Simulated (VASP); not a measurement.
All values below come from SCAN meta-GGA, VASP's PBE PAW potentials (set 64) (plane waves; VASP 6.6.1).

The input files of a VASP run:

File POSCAR:
```
GaP
1
    0.0000000000     2.7250000000     2.7250000000
    2.7250000000     0.0000000000     2.7250000000
    2.7250000000     2.7250000000     0.0000000000
Ga P
1 1
Direct
  0.0000000000   0.0000000000   0.0000000000
  0.2500000000   0.2500000000   0.2500000000
```

**KPOINTS**
```
Automatic
0
Gamma
8 8 8
0 0 0
```

INCAR:
```
# general
SYSTEM  = GaP
PREC    = Accurate
ENCUT   = 520
LREAL   = .FALSE.
LASPH   = .TRUE.

# electronic loop
EDIFF   = 1E-6
NELM    = 100
ALGO    = Normal
LMAXMIX = 4
LMIXTAU = .TRUE.

# smearing
ISMEAR  = 0
SIGMA   = 0.05

# functional
METAGGA = SCAN

# ions
IBRION  = 2
NSW     = 60
ISIF    = 3
EDIFFG  = -0.01

# output
LWAVE   = .FALSE.
LCHARG  = .FALSE.
```

POTCAR, in this order: Ga_d P (PBE.64 set). Program: vasp_std.

### Question
Estimate the energy per atom (σ→0).

### Answer

```yaml
energy per atom (σ→0): -13.829 eV/atom
```

OSZICAR:
```
...
DAV:  16    -0.276586624154E+02   -0.20153E-04   -0.18083E-05   819   0.675E-02    0.136E-02
DAV:  17    -0.276586526155E+02    0.97999E-05   -0.10994E-05   774   0.507E-02    0.758E-03
DAV:  18    -0.276586615242E+02   -0.89087E-05   -0.11980E-05   759   0.607E-02    0.180E-03
DAV:  19    -0.276586529004E+02    0.86238E-05   -0.13547E-06   562   0.156E-02    0.226E-03
DAV:  20    -0.276586488700E+02    0.40303E-05   -0.61912E-07   462   0.131E-02    0.161E-03
DAV:  21    -0.276586463482E+02    0.25218E-05   -0.31477E-07   392   0.101E-02    0.549E-04
DAV:  22    -0.276586463483E+02   -0.39563E-10   -0.59497E-08   387   0.429E-03
   1 F= -.27658646E+02 E0= -.27658646E+02  d E =-.276586E+02
```

The compound is GaP in the zinc blende structure. The relaxation at this level stopped after its first step, since the starting cell already met the force criterion (residual pressure 0.02 GPa).
